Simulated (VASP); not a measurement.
```yaml
crystal:
  lattice:
    - [0.00000, 2.08613, 1.99158]
    - [2.05501, 0.00000, 1.99158]
    - [2.05501, 2.08613, 0.00000]
  atoms:
    - { symbol: Au, position: [0.00000, 0.00000, 0.00000] }
```

Method: PBE GGA, VASP's PBE PAW potentials (set 64) (plane waves; VASP). Run with 400 eV cut-off, 14×14×14 Γ-centred mesh, first-order Methfessel-Paxton smearing of 0.10 eV, potentials Au.

Unless said otherwise, spin-orbit coupling is left out, though it shifts the bands of the heavy elements here.

What does the run give for the energy per atom (σ→0), pressure, band gap (on the k-mesh) with the smallest direct gap where there is one?

```json
{
 "band gap (on the k-mesh)": "none (metal, semimetal or under 0.01 eV)",
 "energy per atom (σ→0)": "-3.196 eV/atom",
 "pressure": "8.03 GPa"
}
```

Only differences to runs with the same potentials and settings are physical.

The compound is Au in the fcc structure. The cell was not relaxed at this level, and the lattice is strained from cubic to orthorhombic (Fmmm).
